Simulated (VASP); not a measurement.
These are LDA (Ceperley-Alder, Perdew-Zunger), VASP's LDA PAW potentials (set 64) (plane waves; VASP) values and carry that method's errors.

VASP input:

KPOINTS:
```
Automatic mesh
0
G
 9 9 9
```

POSCAR:
```
ZnS
1.0
  0.0000000000   2.5120376000   2.5120376000
  2.5120376000   0.0000000000   2.5120376000
  2.5120376000   2.5120376000   0.0000000000
Zn S
1 1
Cartesian
  2.5120376000   5.0240752000   2.5120376000
  1.2560188000   1.2560188000   1.2560188000
```

**INCAR**
```
# general
SYSTEM =ZnS
PREC   =Accurate
ENCUT  =500
LREAL  =.FALSE.   # projection in real space or not
LASPH  =.TRUE.

# electronic loop
EDIFF  =1E-6
NELM   =100   # most electronic steps
ALGO   =Normal
LMAXMIX=4   # l cut-off of mixed one-centre charges

# smearing
ISMEAR =0
SIGMA  =0.05   # width (eV)

# ions
IBRION =2
NSW    =40   # most ionic steps
ISIF   =3
EDIFFG =-0.02   # ionic stop
PSTRESS=200   # kbar

# output
LWAVE  =.FALSE.
LCHARG =.FALSE.
```

POTCAR, in this order: Zn S (LDA.64 set). Program: vasp_std.

Output of the run:

### OUTCAR
```
 ion  position               nearest neighbor table
   1  0.000  0.000  0.000-   2 2.18   2 2.18   2 2.18   2 2.18
   2  0.250  0.250  0.250-   1 2.18   1 2.18   1 2.18   1 2.18
  LATTYP: Found a face centered cubic cell.
 ALAT       =     5.0240752000
 Subroutine PRICEL returns:
 Original cell was already a primitive cell.
 Subroutine GETGRP returns: Found 24 space group operations
The static configuration has the point symmetry T_d .
The dynamic configuration has the point symmetry T_d .
 Subroutine INISYM returns: Found 24 space group operations
 Subroutine IBZKPT returns following result:
 Found     35 irreducible k-points:

 Following reciprocal coordinates:
            Coordinates               Weight
  0.000000  0.000000  0.000000      1.000000
  0.111111  0.000000  0.000000      8.000000
  0.222222  0.000000  0.000000      8.000000
  0.333333  0.000000  0.000000      8.000000
  0.444444  0.000000  0.000000      8.000000
  0.111111  0.111111  0.000000      6.000000
  0.222222  0.111111  0.000000     24.000000
  0.333333  0.111111  0.000000     24.000000
  0.444444  0.111111  0.000000     24.000000
 -0.444444  0.111111  0.000000     24.000000
 -0.333333  0.111111  0.000000     24.000000
 -0.222222  0.111111  0.000000     24.000000
 -0.111111  0.111111  0.000000     12.000000
  0.222222  0.222222  0.000000      6.000000
  0.333333  0.222222  0.000000     24.000000
  0.444444  0.222222  0.000000     24.000000
 -0.444444  0.222222  0.000000     24.000000
 -0.333333  0.222222  0.000000     24.000000
 -0.222222  0.222222  0.000000     12.000000
  0.333333  0.333333  0.000000      6.000000
  0.444444  0.333333  0.000000     24.000000
 -0.444444  0.333333  0.000000     24.000000
 -0.333333  0.333333  0.000000     12.000000
  0.444444  0.444444  0.000000      6.000000
 -0.444444  0.444444  0.000000     12.000000
  0.333333  0.222222  0.111111     24.000000
  0.444444  0.222222  0.111111     48.000000
 -0.444444  0.222222  0.111111     48.000000
  0.444444  0.333333  0.111111     24.000000
 -0.444444  0.333333  0.111111     48.000000
 -0.333333  0.333333  0.111111     48.000000
 -0.222222  0.333333  0.111111     24.000000
 -0.444444  0.444444  0.111111     24.000000
 -0.333333  0.444444  0.111111     24.000000
 -0.333333  0.444444  0.222222     24.000000
   k-points           NKPTS =     35   k-points in BZ     NKDIM =     35   number of bands    NBANDS=     13
   number of dos      NEDOS =    301   number of ions     NIONS =      2
   total plane-waves  NPLWV =  21952
   dimension x,y,z NGX =    28 NGY =   28 NGZ =   28
   dimension x,y,z NGXF=    56 NGYF=   56 NGZF=   56
   ions per type =               1   1
   PREC   = accura    normal or accurate (medium, high low for compatibility)
   ISTART =      0    job   : 0-new  1-cont  2-samecut
   ICHARG =      2    charge: 1-file 2-atom 10-const
   ISPIN  =      1    spin polarized calculation?
   LNONCOLLINEAR =      F non collinear calculations
   LSORBIT =      F    spin-orbit coupling
   INIWAV =      1    electr: 0-lowe 1-rand  2-diag
   ENCUT  =  500.0 eV  36.75 Ry    6.06 a.u.   6.48  6.48  6.48*2*pi/ulx,y,z
   NELM   =    100;   NELMIN=  2; NELMDL= -5     # of ELM steps
   EDIFF  = 0.1E-05   stopping-criterion for ELM
   LREAL  =      F    real-space projection
   NLSPLINE    = F    spline interpolate recip. space projectors
   LMAXMIX     =    4 max onsite mixed and CHGCAR
   VOSKOWN=      0    Vosko Wilk Nusair interpolation
   EDIFFG = -.2E-01   stopping-criterion for IOM
   NSW    =     40    number of steps for IOM
   NBLOCK =      1;   KBLOCK =     40    inner block; outer block
   IBRION =      2    ionic relax: 0-MD 1-quasi-New 2-CG
...
```

**OSZICAR**
```
       N       E                     dE             d eps       ncg     rms          rms(c)
DAV:   1     0.902864129149E+02    0.90286E+02   -0.92813E+03   910   0.174E+03
DAV:   2    -0.257311458083E+01   -0.92860E+02   -0.88445E+02   985   0.293E+02
DAV:   3    -0.835114155669E+01   -0.57780E+01   -0.57540E+01  1125   0.758E+01
DAV:   4    -0.841951335494E+01   -0.68372E-01   -0.68350E-01  1040   0.858E+00
DAV:   5    -0.842048000159E+01   -0.96665E-03   -0.96663E-03  1085   0.104E+00    0.109E+01
DAV:   6    -0.795189194047E+01    0.46859E+00   -0.11131E+00  1190   0.446E+01    0.798E+00
DAV:   7    -0.791616476342E+01    0.35727E-01   -0.52445E-01   965   0.830E+00    0.358E+00
DAV:   8    -0.790869303834E+01    0.74717E-02   -0.96931E-03  1168   0.193E+00    0.973E-01
DAV:   9    -0.790754817509E+01    0.11449E-02   -0.24673E-03  1000   0.511E-01    0.116E-01
DAV:  10    -0.790755474534E+01   -0.65703E-05   -0.13212E-04  1055   0.145E-01    0.102E-01
DAV:  11    -0.790756279694E+01   -0.80516E-05   -0.14608E-05  1170   0.153E-01    0.594E-02
DAV:  12    -0.790755673748E+01    0.60595E-05   -0.21282E-05  1365   0.144E-01    0.213E-02
DAV:  13    -0.790755689668E+01   -0.15920E-06   -0.20248E-06   758   0.144E-02
   1 F= -.39499941E+01 E0= -.39499941E+01  d E =-.394999E+01
```

**OUTCAR**
```
------------------------ aborting loop because EDIFF is reached ----------------------------------------
  FORCE on cell =-STRESS in cart. coord.  units (eV):
  Direction    XX          YY          ZZ          XY          YZ          ZX
  --------------------------------------------------------------------------------------
  Total        3.9514674      3.9514674      3.9514674      0.0000000     -0.0000000      0.0000000
  in kB      199.6919641    199.6919641    199.6919641      0.0000000     -0.0000000      0.0000000
  external PRESSURE =      -0.3080359 kB  Pullay stress =     200.0000000 kB
  volume of cell :       31.70
      direct lattice vectors                 reciprocal lattice vectors
     0.000000000  2.512037600  2.512037600    -0.199041607  0.199041607  0.199041607
     2.512037600  0.000000000  2.512037600     0.199041607 -0.199041607  0.199041607
     2.512037600  2.512037600  0.000000000     0.199041607  0.199041607 -0.199041607
  FREE ENERGIE OF THE ION-ELECTRON SYSTEM (eV)
  ---------------------------------------------------
  free  energy   TOTEN  =        -7.9075568967 eV

  energy  without entropy=       -7.9075568967  energy(sigma->0) =       -7.90755690
  enthalpy is  TOTEN    =        -3.9499940911 eV   P V=        3.9575628056

 reached required accuracy - stopping structural energy minimisation
```
(Selected blocks of OUTCAR.)

The compound is ZnS in the zinc blende structure. It was relaxed first under an external pressure of 20 GPa.
